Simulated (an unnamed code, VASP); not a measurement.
# InCl3 in two plane-wave programs, part 2 of 2

Wanted: the spread between two codes on one cell, functional and k mesh. The cell is generated by rule, not measured, and may not be a known phase. The cell is taken from a series of runs on this material, whose earlier steps may have relaxed, scaled, displaced or heated it; both programs get it as it stands.

VASP 6.6.1 and the unnamed code.

So far. Step 3 (unnamed code: single point, PBEsol, pair 1): The run ends at a pressure of -0.16 GPa, with forces up to 0.12 eV/Å.

The structure was built from a prototype and need not be the compound's stable phase.

### Step 5. The unnamed code: single point, PBEsol, pair 2

Level of this step: the unnamed code beside VASP: Kohn-Sham DFT, plane waves, PBEsol (unnamed code).

With cell and atoms fixed, the geometry can't cause a difference; cores, projectors, grids and the points listed under the comparison can.

The cell is taken from a series of runs on this material, whose earlier steps may have relaxed, scaled, displaced or heated it; both programs get it as it stands.

Input file input.yaml:

```yaml
crystal:
  lattice:
    - [5.0239648185, 5.0239648185, 0.0]
    - [5.0239648185, 0.0, 5.0239648185]
    - [5.0239648185, 0.0, -5.0239648185]
  atoms:
    - { symbol: In, position: [0.0, 0.0, 0.0] }
    - { symbol: In, position: [0.0, 0.5, 0.5] }
    - { symbol: Cl, position: [0.0450389639, 0.25, 0.2049610361] }
    - { symbol: Cl, position: [-0.0450389639, 0.75, 0.7950389639] }
    - { symbol: Cl, position: [0.5, 0.7049610361, 0.75] }
    - { symbol: Cl, position: [0.5, 0.2950389639, 0.25] }
    - { symbol: Cl, position: [0.0450389639, 0.2049610361, 0.7049610361] }
    - { symbol: Cl, position: [-0.0450389639, 0.7950389639, 0.2950389639] }
kpoints:
  mp_grid: { grid: [8, 8, 8] }
hamiltonian:
  xc: pbesol
scf:
  occupations: { method: methfessel_paxton, width: 0.2 }
output:
  forces: true
  stress: true
  eigenvalues: true
```

On the command line:

```bash
> dft run input.yaml --threads 4 --pin off --max-ram 7168MiB --backend cpu --events-out ev --progress --plain --runs-dir out
```

Numbers of over 12 decimals in the logs are rounded to 6 here.

The log of the run:

```text
[...]
Crystal: 8 atoms, lattice volume = 253.612 Å³
Basis set: ecut = 420 eV, 4957 PW (Γ), exchange–correlation on 96×96×96 points (8 copies of the dense FFT grid, shifted against one another)
Bands: 42, of which v1, the nominal top of the filled ones, is band 34 counted from 1 (33 counted from 0)
Symmetry: 12 space group operations
[...]
k-points: 65 of 512
[...]
k-point 0: bands = [... 30 lower, -0.0518, 0.0060, 0.5732, 0.5732, 1.0937, 5.9278, 5.9278, 5.9879, ... 3 higher]
  k-point 1: bands = [... 30 lower, 0.0040, 0.0943, 0.5335, 0.5430, 1.2062, 5.5510, 6.1341, 6.1786, ... 3 higher]
  k-point 2: bands = [... 30 lower, 0.0507, 0.2188, 0.4410, 0.4619, 1.6218, 4.8094, 6.6889, 6.7125, ... 3 higher]
  k-point 64: bands = [... 30 lower, 0.1849, 0.1849, 0.1849, 0.1849, 3.2151, 3.2151, 8.4293, 8.4293, ... 3 higher]
[key lines of the parts left out:]
SCF converged after 6 iterations
Free energy (F): -17422.963109 eV
Fermi energy:    0.986078 eV
P = ⅓ Tr σ = -0.8635 GPa (-8.635 kbar)
```

Run time: 7.2 s. Hardware: 4 threads of Arm Neoverse V2, shared host; peak memory 0.9 GiB.

The run ends at a pressure of -0.86 GPa, with forces up to 0.17 eV/Å.

### Step 6. VASP: single point, PBEsol, pair 2

The same cell, functional, mesh and smearing now go to VASP, with its own data sets.

Input file INCAR:

```
SYSTEM = InCl3
PREC = Accurate
ENCUT = 500
EDIFF = 1E-06
NELM = 120
ISMEAR = 1
SIGMA = 0.2
LREAL = .FALSE.
ALGO = Normal
GGA = PS
NBANDS = 42
LORBIT = 11
LWAVE = .FALSE.
LCHARG = .FALSE.
ISIF = 2
LASPH = .TRUE.
GGA_COMPAT = .FALSE.
EFERMI = MIDGAP
KPAR = 2
```

Input file POSCAR:

```
InCl3
1.0
    5.0239648185      5.0239648185      0.0000000000
    5.0239648185      0.0000000000      5.0239648185
    5.0239648185      0.0000000000     -5.0239648185
In Cl
2 6
Direct
    0.0000000000      0.0000000000      0.0000000000
    0.0000000000      0.5000000000      0.5000000000
    0.0450389639      0.2500000000      0.2049610361
    0.9549610361      0.7500000000      0.7950389639
    0.5000000000      0.7049610361      0.7500000000
    0.5000000000      0.2950389639      0.2500000000
    0.0450389639      0.2049610361      0.7049610361
    0.9549610361      0.7950389639      0.2950389639
```

Input file KPOINTS:

```
Automatic mesh
0
Gamma
8 8 8
0 0 0
```

PAW data sets: In_d and Cl (PBE family, release 64).

On the command line:

```bash
> mpirun -np 2 vasp_std
```

The log of the run:

```text
[banner, memory and clock lines left out]
running    2 mpi-ranks, on    1 nodes
[...]
[... a notice as in an earlier step ...]

 LDA part: xc-table for (Slater+PW92), standard interpolation
 POSCAR, INCAR and KPOINTS ok, starting setup
[...]
entering main loop
       N       E                     dE             d eps       ncg     rms          rms(c)
DAV:   1     0.708645974142E+03    0.70865E+03   -0.28797E+04  5460   0.152E+03
DAV:   2     0.838650222884E+02   -0.62478E+03   -0.60145E+03  6570   0.378E+02
DAV:   3    -0.206994286880E+02   -0.10456E+03   -0.10283E+03  6472   0.173E+02
DAV:   4    -0.267219724568E+02   -0.60225E+01   -0.59873E+01  6936   0.478E+01
[...]
DAV:  12    -0.252344398367E+02   -0.21675E-05   -0.21695E-05  8590   0.564E-02    0.145E-02
DAV:  13    -0.252344441646E+02   -0.43280E-05   -0.80699E-06  7400   0.291E-02    0.600E-03
DAV:  14    -0.252344435877E+02    0.57691E-06   -0.83113E-07  4502   0.684E-03
   1 F= -.25234444E+02 E0= -.25241350E+02  d E =0.207193E-01
```

Hardware: 2 MPI ranks of AMD EPYC 7R43 (Zen 3), shared host.

From OUTCAR (step 6):

```text
  Total       -1.4488401     -1.4488401     -1.4488401     -0.0168701      0.0168701      0.0168701
  in kB       -9.1529539     -9.1529539     -9.1529539     -0.1065760      0.1065760      0.1065760
  external PRESSURE =      -9.1529539 kB  Pullay stress =       0.0000000 kB

 POSITION                                       TOTAL-FORCE (eV/Angst)
 -----------------------------------------------------------------------------------
      0.00000      0.00000      0.00000         0.000000      0.000000     -0.000000
      5.02396      0.00000      0.00000         0.000000      0.000000     -0.000000
      2.51198      0.22627      0.22627         0.000000      0.119546      0.119546
     12.55991      4.79769     -0.22627         0.000000     -0.119546     -0.119546
      9.82166      2.51198     -0.22627        -0.119546      0.000000     -0.119546
      5.25024      2.51198      0.22627         0.119546      0.000000      0.119546
      4.79769      0.22627     -2.51198        -0.119546      0.119546     -0.000000
     10.27420      4.79769      2.51198         0.119546     -0.119546     -0.000000
 -----------------------------------------------------------------------------------
    total drift:                               -0.000000     -0.000000     -0.000000

  FREE ENERGIE OF THE ION-ELECTRON SYSTEM (eV)
  ---------------------------------------------------
  free  energy   TOTEN  =       -25.2344435877 eV

  energy  without entropy=      -25.2551628607  energy(sigma->0) =      -25.24135001

[... 2 parts as in an earlier step ...]

[... 1 further part left out ...]
[key lines of the parts left out:]
E-fermi :  -0.6550
```

The run ends at a pressure of -0.92 GPa, with forces up to 0.17 eV/Å.

### Step 7. Comparison

Compared:

```tsv
quantity	unnamed code	VASP	difference
pressure (GPa)	-0.86	-0.92	+0.05
gap on the k mesh (eV)	0.520	0.529	-0.009
```

Forces (eV/Å; atoms numbered as in POSCAR):

```tsv
atom	unnamed code x, y, z	VASP x, y, z
In1	0.000, 0.000, 0.000	0.000, 0.000, 0.000
In2	0.000, 0.000, 0.000	0.000, 0.000, 0.000
Cl3	0.000, 0.121, 0.121	0.000, 0.120, 0.120
Cl4	0.000, -0.121, -0.121	0.000, -0.120, -0.120
Cl5	-0.121, 0.000, -0.121	-0.120, 0.000, -0.120
Cl6	0.121, 0.000, 0.121	0.120, 0.000, 0.120
Cl7	-0.121, 0.121, 0.000	-0.120, 0.120, 0.000
Cl8	0.121, -0.121, 0.000	0.120, -0.120, 0.000
```

The forces differ by 0.8 meV/Å r.m.s., which is 1.0 % of the r.m.s. force of 0.085 eV/Å (both taken over all components). A gap on the mesh is an upper bound, since the band edges may lie between its points.

### Step 8. VASP: single point, PBEsol, pair 3

With cell and atoms fixed, the geometry can't cause a difference; cores, projectors, grids and the points listed under the comparison can.

INCAR is that of step 6.

Input file POSCAR:

```
InCl3
1.0
    5.0239648185      5.0239648185      0.0000000000
    5.0239648185      0.0000000000      5.0239648185
    5.0239648185      0.0000000000     -5.0239648185
In Cl
2 6
Direct
    0.0000000000      0.0000000000      0.0000000000
    0.0000000000      0.5000000000      0.5000000000
    0.0633360430      0.2500000000      0.1866639570
    0.9366639570      0.7500000000      0.8133360430
    0.5000000000      0.6866639570      0.7500000000
    0.5000000000      0.3133360430      0.2500000000
    0.0633360430      0.1866639570      0.6866639570
    0.9366639570      0.8133360430      0.3133360430
```

KPOINTS is that of step 6.

On the command line:

```bash
> mpirun -np 2 vasp_std
```

The log of the run:

```text
[... set-up lines as in an earlier step ...]
 entering main loop
       N       E                     dE             d eps       ncg     rms          rms(c)
DAV:   1     0.706072188326E+03    0.70607E+03   -0.28775E+04  5460   0.152E+03
DAV:   2     0.852373594940E+02   -0.62083E+03   -0.59709E+03  6500   0.378E+02
DAV:   3    -0.208590912626E+02   -0.10610E+03   -0.10438E+03  6570   0.174E+02
DAV:   4    -0.268279489772E+02   -0.59689E+01   -0.59340E+01  6840   0.475E+01
[...]
DAV:  12    -0.253691491338E+02   -0.31687E-05   -0.16399E-05  8268   0.405E-02    0.125E-02
DAV:  13    -0.253691538450E+02   -0.47112E-05   -0.59568E-06  6888   0.214E-02    0.542E-03
DAV:  14    -0.253691534557E+02    0.38933E-06   -0.51089E-07  4324   0.511E-03
   1 F= -.25369153E+02 E0= -.25369364E+02  d E =0.631135E-03
```

OUTCAR, selected parts (step 8):

```text
  Total       -2.7391475     -2.7391475     -2.7391475      0.0176374     -0.0176374     -0.0176374
  in kB      -17.3043879    -17.3043879    -17.3043879      0.1114234     -0.1114234     -0.1114234
  external PRESSURE =     -17.3043879 kB  Pullay stress =       0.0000000 kB

 POSITION                                       TOTAL-FORCE (eV/Angst)
 -----------------------------------------------------------------------------------
      0.00000      0.00000      0.00000        -0.000000      0.000000     -0.000000
      5.02396      0.00000      0.00000         0.000000      0.000000     -0.000000
      2.51198      0.31820      0.31820        -0.000000      0.101375      0.101375
     12.55991      4.70577     -0.31820         0.000000     -0.101375     -0.101375
      9.72973      2.51198     -0.31820        -0.101375      0.000000     -0.101375
      5.34216      2.51198      0.31820         0.101375     -0.000000      0.101375
      4.70577      0.31820     -2.51198        -0.101375      0.101375     -0.000000
     10.36613      4.70577      2.51198         0.101375     -0.101375     -0.000000
 -----------------------------------------------------------------------------------
    total drift:                                0.000000      0.000000      0.000000

  FREE ENERGIE OF THE ION-ELECTRON SYSTEM (eV)
  ---------------------------------------------------
  free  energy   TOTEN  =       -25.3691534557 eV

  energy  without entropy=      -25.3697845907  energy(sigma->0) =      -25.36936383

[... 2 parts as in an earlier step ...]

[... 1 further part left out ...]
[key lines of the parts left out:]
E-fermi :  -0.0089
```

The run ends at a pressure of -1.73 GPa, with forces up to 0.14 eV/Å.

### Step 9. The unnamed code: single point, PBEsol, pair 3

The same cell, functional, mesh and smearing now go to the unnamed code, which takes its cutoff from its data sets.

The cell is taken from a series of runs on this material, whose earlier steps may have relaxed, scaled, displaced or heated it; both programs get it as it stands.

input.yaml, the sections that differ from step 5:

```yaml
crystal:
  lattice:
    - [5.0239648185, 5.0239648185, 0.0]
    - [5.0239648185, 0.0, 5.0239648185]
    - [5.0239648185, 0.0, -5.0239648185]
  atoms:
    - { symbol: In, position: [0.0, 0.0, 0.0] }
    - { symbol: In, position: [0.0, 0.5, 0.5] }
    - { symbol: Cl, position: [0.063336043, 0.25, 0.186663957] }
    - { symbol: Cl, position: [-0.063336043, 0.75, 0.813336043] }
    - { symbol: Cl, position: [0.5, 0.686663957, 0.75] }
    - { symbol: Cl, position: [0.5, 0.313336043, 0.25] }
    - { symbol: Cl, position: [0.063336043, 0.186663957, 0.686663957] }
    - { symbol: Cl, position: [-0.063336043, 0.813336043, 0.313336043] }
# kpoints, hamiltonian, scf, output: as in step 5
```

On the command line:

```bash
> dft run input.yaml --threads 4 --pin off --max-ram 7168MiB --backend cpu --events-out ev --progress --plain --runs-dir out
```

The log of the run:

```text
[...]
Crystal: 8 atoms, lattice volume = 253.612 Å³
Basis set: ecut = 420 eV, 4957 PW (Γ), exchange–correlation on 96×96×96 points (8 copies of the dense FFT grid, shifted against one another)
Bands: 42, of which v1, the nominal top of the filled ones, is band 34 counted from 1 (33 counted from 0)
Symmetry: 12 space group operations
[...]
k-points: 65 of 512
[...]
k-point 0: bands = [... 30 lower, -0.0235, 0.0698, 0.5317, 0.5317, 1.3057, 5.9699, 5.9699, 6.0552, ... 3 higher]
  k-point 1: bands = [... 30 lower, -0.0028, 0.0724, 0.5028, 0.5053, 1.4117, 5.5136, 6.1536, 6.2194, ... 3 higher]
  k-point 2: bands = [... 30 lower, 0.0716, 0.1151, 0.4305, 0.4328, 1.7612, 4.7409, 6.6546, 6.6908, ... 3 higher]
  k-point 64: bands = [... 30 lower, 0.1743, 0.1743, 0.1743, 0.1743, 3.2567, 3.2567, 8.3172, 8.3172, ... 3 higher]
[key lines of the parts left out:]
SCF converged after 7 iterations
Free energy (F): -17423.089162 eV
Fermi energy:    1.004568 eV
P = ⅓ Tr σ = -1.6864 GPa (-16.864 kbar)
```

Run time: 7.4 s. Hardware: 4 threads of Arm Neoverse V2, shared host; peak memory 0.89 GiB.

The run ends at a pressure of -1.69 GPa, with forces up to 0.14 eV/Å.

### Step 10. Comparison

Compared:

```tsv
quantity	unnamed code	VASP	difference
pressure (GPa)	-1.69	-1.73	+0.04
gap on the k mesh (eV)	0.774	0.783	-0.009
```

Forces (eV/Å; atoms numbered as in POSCAR):

```tsv
atom	unnamed code x, y, z	VASP x, y, z
In1	0.000, 0.000, 0.000	0.000, 0.000, 0.000
In2	0.000, 0.000, 0.000	0.000, 0.000, 0.000
Cl3	0.000, 0.101, 0.101	0.000, 0.101, 0.101
Cl4	0.000, -0.101, -0.101	0.000, -0.101, -0.101
Cl5	-0.101, 0.000, -0.101	-0.101, 0.000, -0.101
Cl6	0.101, 0.000, 0.101	0.101, 0.000, 0.101
Cl7	-0.101, 0.101, 0.000	-0.101, 0.101, 0.000
Cl8	0.101, -0.101, 0.000	0.101, -0.101, 0.000
```

The forces differ by 0.1 meV/Å r.m.s., which is 0.2 % of the r.m.s. force of 0.072 eV/Å (both taken over all components). A gap on the mesh is an upper bound, since the band edges may lie between its points.

### Step 11. Results

* difference in pressure (single point, PBEsol, pair 1): 0.041 GPa
* r.m.s. force difference (single point, PBEsol, pair 2): 0.82 meV/Å
* r.m.s. force difference (single point, PBEsol, pair 3): 0.12 meV/Å

What this shows: The r.m.s. force difference is 0.82 meV/Å (single point, PBEsol, pair 2), within the 12 meV/Å picked in this series as the mark of a large difference. 5 further pairs of this series are not shown here. Such differences can come from data sets, numerical settings and the points named under the comparisons, not from the functional's error against experiment.

[Lines on the potential files, build, host, timing and source positions are cut from VASP's logs without a mark.]

[Logs are printed without paths, hosts, clocks, repeated set-up lines and the standing remarks that a program may print on its own settings, such as how far it seeks lower states.]

[Hosts, paths, dates, database ids (printed as entryN), source tags and the programs' standing remarks are cut or masked in the printed files.]

[VASP runs that did not converge can be left out without a line of their own.]
